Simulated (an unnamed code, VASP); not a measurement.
One calculation of NbSeS, two programs

```xyz
3
Lattice="3.3727 0.0000 0.0000 -1.6863 2.9208 0.0000 0.0000 0.0000 32.0000" Properties=species:S:1:pos:R:3 pbc="T T T"
Nb    0.0000    0.0000   16.0747
S     0.0000    1.9472   17.5884
Se    0.0000    1.9472   14.3369
```

The cell was built by a generator and needn't be a form met in nature.

Alike in both runs: functional PBE; dispersion D3(BJ); k mesh 6 × 6 × 1; occupations gaussian, width 0.1 eV; no spin polarisation.

The unnamed code relaxed the structure, and its values are those at the end. VASP's run is a single point on that final structure, the one shown.

|  | VASP | unnamed code |
| --- | --- | --- |
| version | VASP 6.6.1 | unnamed code |
| potentials or method | VASP PAW PBE potentials, release 64 (Nb_sv, S, Se) | scalar-relativistic, plane waves, PAW |
| plane-wave cutoff (eV) | 520 | 420 |
| valence electrons in the cell | 25 | 35 |

```csv
,VASP,unnamed code,unnamed code less VASP
gap on the k mesh at the Fermi level (eV),none,none,-
rms of the force components (eV/Å),0.013,0.001,-0.0115
"work function, face that differs most (eV)",5.81,5.83,+0.022
```

A gap of «none» marks a metal or a gap that the smearing closes. The two sets of potentials don't hold the same shells in valence.

Run times:

- unnamed code: 33 s of wall time on 1 thread of an Intel Xeon Platinum 8488C (Sapphire Rapids), started by `dft run input.yaml --threads 1 --pin off --max-ram 3072MiB --backend cpu --events-out ev --progress --plain --runs-dir out`.

Each run was timed once on a host shared with other jobs, which can slow it. The unnamed code's time covers its whole relaxation, of 7 steps. The unnamed code was a development build. These times show the scale of the cost.
